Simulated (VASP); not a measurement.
# Si in VASP: how settings move the PBE single point, part 2 of 2

VASP 6.6.1, plane waves, PAW; reference level PBE. The steps go on from the part before.

## (6) Try 4

INCAR

```
ENCUT = 520.000000
SIGMA = 0.020000
EDIFF = 1.00e-07
GGA = PE
PREC = Accurate
IBRION = -1
ISIF = 2
ISMEAR = -1
NBANDS = 11
NSW = 0
LASPH = .TRUE.
LCHARG = .FALSE.
LWAVE = .FALSE.
LREAL = .FALSE.
NELM = 5
```

KPOINTS

```
KPOINTS created by Atomic Simulation Environment
0
Gamma
8 8 8
0 0 0
```

POSCAR

```
Si
 1.0000000000000000
     0.0000000000000000    2.7221188957000000    2.7221188957000000
     2.8310036515000001    0.0000000000000000    2.7221188957000000
     2.8310036515000001    2.7221188957000000    0.0000000000000000
 Si
   2
Cartesian
  0.0000000000000000  0.0000000000000000  0.0000000000000000
  1.4155018257499998  1.3610594478499998  1.3610594478499998
```

Started as:

```sh
> mpirun -np 1 vasp_std
```

Standard output, without the iteration lines:

```text
POSCAR found type information on POSCAR Si
 POSCAR found :  1 types and       2 ions
 LDA part: xc-table for (Slater+PW92), standard interpolation
 POSCAR, INCAR and KPOINTS ok, starting setup
 FFT: planning ... GRIDC
 FFT: planning ... GRID_SOFT
 FFT: planning ... GRID
 WAVECAR not read
 entering main loop
 -----------------------------------------------------------------------------
|                                                                             |
|           W    W    AA    RRRRR   N    N  II  N    N   GGGG   !!!           |
|           W    W   A  A   R    R  NN   N  II  NN   N  G    G  !!!           |
|           W    W  A    A  R    R  N N  N  II  N N  N  G       !!!           |
|           W WW W  AAAAAA  RRRRR   N  N N  II  N  N N  G  GGG   !            |
|           WW  WW  A    A  R   R   N   NN  II  N   NN  G    G                |
|           W    W  A    A  R    R  N    N  II  N    N   GGGG   !!!           |
|                                                                             |
|     The electronic self-consistency was not achieved in the given           |
|     number of steps (NELM). The forces and other quantities evaluated       |
|     might not be reliable so examine the results carefully. If you find     |
|     spurious results, we suggest increasing NELM, if you were close to      |
|     convergence or switching to a different ALGO or adjusting the           |
|     density mixing parameters otherwise.                                    |
|                                                                             |
 -----------------------------------------------------------------------------
```

OSZICAR:

```text
N       E                     dE             d eps       ncg     rms          rms(c)
DAV:   1     0.567533799607E+01    0.56753E+01   -0.31229E+03  1298   0.554E+02
DAV:   2    -0.104922862447E+02   -0.16168E+02   -0.15596E+02  1635   0.832E+01
DAV:   3    -0.109764271334E+02   -0.48414E+00   -0.48300E+00  1733   0.120E+01
DAV:   4    -0.109799093066E+02   -0.34822E-02   -0.34817E-02  1524   0.129E+00
DAV:   5    -0.109799483249E+02   -0.39018E-04   -0.39017E-04  1673   0.129E-01
   1 F= -.10979948E+02 E0= -.10979948E+02  d E =-.619017E-10
```

Parts of OUTCAR:

```text
k-points           NKPTS =     59   k-points in BZ     NKDIM =     59   number of bands    NBANDS=     11

   NELECT =       8.0000    total number of electrons

   dimension x,y,z NGX =    30 NGY =   30 NGZ =   30
   dimension x,y,z NGXF=    60 NGYF=   60 NGZF=   60

  energy-cutoff  :      520.00
  volume of cell :       41.96
      direct lattice vectors                 reciprocal lattice vectors
     0.000000000  2.722118896  2.722118896    -0.176615809  0.183680441  0.183680441
     2.831003652  0.000000000  2.722118896     0.176615809 -0.183680441  0.183680441
     2.831003652  2.722118896  0.000000000     0.176615809  0.183680441 -0.183680441

 k-points in reciprocal lattice and weights: KPOINTS created by Atomic Simulation Env
   0.00000000  0.00000000  0.00000000       0.002
   0.12500000  0.00000000  0.00000000       0.016
   0.25000000  0.00000000  0.00000000       0.016
   0.37500000  0.00000000  0.00000000       0.016
   0.50000000  0.00000000  0.00000000       0.008
   0.12500000  0.12500000  0.00000000       0.008
   0.25000000  0.12500000  0.00000000       0.031
   0.37500000  0.12500000 -0.00000000       0.031
[... 51 more k-points ...]

 E-fermi :   5.3088

 k-point     1 :       0.0000    0.0000    0.0000
  band No.  band energies     occupation
      1      -6.6912      2.00000
      2       4.6385      2.00000
      3       4.9448      2.00000
      4       4.9448      2.00000
      5       7.5582      0.00000
      6       7.5582      0.00000
      7       7.6450      0.00000
      8       7.6859      0.00000
      9      12.4312      0.00000
     10      12.9137      0.00000
     11      13.1502      0.00000

 k-point     2 :       0.1250    0.0000    0.0000
  band No.  band energies     occupation
      1      -6.4974      2.00000
      2       3.2906      2.00000
      3       4.4782      2.00000
      4       4.7046      2.00000
      5       7.3238      0.00000
      6       7.9528      0.00000
      7       8.0266      0.00000
      8       9.1721      0.00000
      9      12.0716      0.00000
     10      12.6410      0.00000
     11      13.6626      0.00000

 k-point     3 :       0.2500    0.0000    0.0000
  band No.  band energies     occupation
      1      -5.9337      2.00000
      2       1.0785      2.00000
      3       4.0041      2.00000
      4       4.3008      2.00000
      5       6.8180      0.00000
      6       8.4836      0.00000
      7       8.5483      0.00000
      8      11.3840      0.00000
      9      12.2193      0.00000
     10      12.4051      0.00000
     11      14.0664      0.00000

 k-point     4 :       0.3750    0.0000    0.0000
  band No.  band energies     occupation
      1      -5.0982      2.00000
      2      -0.8304      2.00000
      3       3.6640      2.00000
      4       4.0163      2.00000
      5       6.4389      0.00000
      6       8.4498      0.00000
      7       8.6565      0.00000
      8      12.9064      0.00000
      9      13.4866      0.00000
     10      13.5454      0.00000
     11      14.3855      0.00000

[... the tables of k-points 5 to 59 left out ...]

  Total        0.6749912      1.9240027      1.9240027      0.0000000      0.0000000     -0.0000000
  in kB       25.7765074     73.4736564     73.4736564      0.0000000      0.0000000     -0.0000000
  external PRESSURE =      57.5746067 kB  Pullay stress =       0.0000000 kB

 POSITION                                       TOTAL-FORCE (eV/Angst)
 -----------------------------------------------------------------------------------
      0.00000      0.00000      0.00000         0.000000     -0.000000      0.000000
      1.41550      1.36106      1.36106        -0.000000      0.000000     -0.000000
 -----------------------------------------------------------------------------------
    total drift:                               -0.000000     -0.000000     -0.000000

  FREE ENERGIE OF THE ION-ELECTRON SYSTEM (eV)
  ---------------------------------------------------
  free  energy   TOTEN  =       -10.9799483249 eV

  energy  without entropy=      -10.9799483249  energy(sigma->0) =      -10.97994832
```

Run time: 9.8 s. Hardware: 1 MPI rank of Intel Xeon Platinum 8488C, shared host; peak memory 0.14 GiB.

Changed: NELM = 5. The run ends without meeting its criterion.

NELM ends the electronic loop before the density is self-consistent; the first few steps don't even update it.

Fix: leave NELM at 60 or more.

## (7) Comparison

What follows sums up all 2 parts.

| run | changed | ending | energy change (meV/atom) | pressure (GPa) | gap on the mesh (eV; negative: overlap) | electronic steps | time | usable |
| --- | --- | --- | --- | --- | --- | --- | --- | --- |
| ref. | – | converged | 0 | -2.2 | 0.48 | 13 | 31 s | yes |
| 1 | AMIX = 0.2, NELM = 55, mesh 10×10×10 | converged | -1.6 | -2.2 | 0.45 | 13 | 46 s | yes |
| 2 | AMIX = 0.2, BMIX = 0.0001, ISMEAR = 1, SIGMA = 0.5, NELM = 89 | converged | -0.1 | -2.2 | 0.48 | 12 | 26 s | no |
| 3 | ISMEAR = 0, SIGMA = 0.2, NBANDS = 8, NELECT = 7.5 | converged | – | -19.6 | – | 14 | 22 s | no |
| 4 | NELM = 5 | not converged | – | – | – | 5 | 9.8 s | no |

What this shows: Of 4 altered inputs, 1 gave no result, 2 ended normally on a faulty or unsound input, 1 gave usable results. «AMIX = 0.2, NELM = 55, mesh 10×10×10» moves the energy by -1.6 meV/atom.
